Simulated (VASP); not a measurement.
Calculation: LDA (Ceperley-Alder, Perdew-Zunger), VASP's LDA PAW potentials (set 64) (plane waves; VASP).

VASP ran on this input.

POSCAR:
```
Na2S
1.0
  0.0000000000   3.1896815190   3.1896815190
  3.1896815190   0.0000000000   3.1896815190
  3.1896815190   3.1896815190   0.0000000000
Na S
2 1
Cart
  1.5948407595   1.5948407595   1.5948407595
  4.7845222785   4.7845222785   4.7845222785
  0.0000000000   0.0000000000   0.0000000000
```

### KPOINTS
```
K-points
0
G
6 6 6
0 0 0
```

### INCAR
```
ALGO  =  Normal
EDIFF  =  1E-6
EDIFFG  =  -0.02
ENCUT  =  520
IBRION  =  2
ISIF  =  3
ISMEAR  =  0
LASPH  =  .TRUE.
LCHARG  =  .FALSE.
LREAL  =  .FALSE.
LWAVE  =  .FALSE.
NELM  =  100
NSW  =  60
PREC  =  Accurate
SIGMA  =  0.05
SYSTEM  =  Na2S
```

POTCAR, in this order: Na_pv S (LDA.64 set). Program: vasp_std.

What VASP printed:

File OSZICAR:
```
       N       E                     dE             d eps       ncg     rms          rms(c)
DAV:   1     0.142734217266E+03    0.14273E+03   -0.10718E+04   448   0.148E+03
DAV:   2    -0.174329857597E+01   -0.14448E+03   -0.14125E+03   496   0.362E+02
DAV:   3    -0.115843454874E+02   -0.98410E+01   -0.98098E+01   538   0.942E+01
DAV:   4    -0.117412415918E+02   -0.15690E+00   -0.15674E+00   556   0.130E+01
DAV:   5    -0.117442989711E+02   -0.30574E-02   -0.30573E-02   532   0.178E+00    0.370E+00
DAV:   6    -0.109902566378E+02    0.75404E+00   -0.16878E+00   526   0.714E+00    0.299E+00
DAV:   7    -0.109219254034E+02    0.68331E-01   -0.18659E-01   536   0.230E+00    0.181E+00
DAV:   8    -0.109124444478E+02    0.94810E-02   -0.12527E-02   484   0.115E+00    0.447E-01
DAV:   9    -0.109123824508E+02    0.61997E-04   -0.10783E-03   562   0.286E-01    0.221E-01
DAV:  10    -0.109126431550E+02   -0.26070E-03   -0.24505E-04   448   0.143E-01    0.834E-02
DAV:  11    -0.109126373013E+02    0.58537E-05   -0.21736E-05   640   0.656E-02    0.100E-02
DAV:  12    -0.109126392898E+02   -0.19885E-05   -0.34516E-06   438   0.208E-02    0.158E-02
DAV:  13    -0.109126391192E+02    0.17054E-06   -0.69581E-07   260   0.561E-03
   1 F= -.10912639E+02 E0= -.10912639E+02  d E =-.109126E+02
```

### OUTCAR
```
------------------------ aborting loop because EDIFF is reached ----------------------------------------
  FORCE on cell =-STRESS in cart. coord.  units (eV):
  Direction    XX          YY          ZZ          XY          YZ          ZX
  --------------------------------------------------------------------------------------
  Total        0.0373033      0.0373033      0.0373033      0.0000000      0.0000000     -0.0000000
  in kB        0.9208426      0.9208426      0.9208426      0.0000000      0.0000000     -0.0000000
  external PRESSURE =       0.9208426 kB  Pullay stress =       0.0000000 kB
  volume of cell :       64.90
      direct lattice vectors                 reciprocal lattice vectors
     0.000000000  3.189681519  3.189681519    -0.156755462  0.156755462  0.156755462
     3.189681519  0.000000000  3.189681519     0.156755462 -0.156755462  0.156755462
     3.189681519  3.189681519  0.000000000     0.156755462  0.156755462 -0.156755462
 POSITION                                       TOTAL-FORCE (eV/Angst)
 -----------------------------------------------------------------------------------
      1.59484      1.59484      1.59484         0.000000      0.000000      0.000000
      4.78452      4.78452      4.78452        -0.000000     -0.000000     -0.000000
      0.00000      0.00000      0.00000        -0.000000      0.000000     -0.000000
 -----------------------------------------------------------------------------------
    total drift:                                0.000000      0.000000      0.000000
  FREE ENERGIE OF THE ION-ELECTRON SYSTEM (eV)
  ---------------------------------------------------
  free  energy   TOTEN  =       -10.9126391192 eV

  energy  without entropy=      -10.9126391192  energy(sigma->0) =      -10.91263912

 reached required accuracy - stopping structural energy minimisation
```
(Selected blocks of OUTCAR.)

The compound is Na2S in the antifluorite structure. It was relaxed first, which changed the volume by -7 %. The start is the result of an earlier pass.
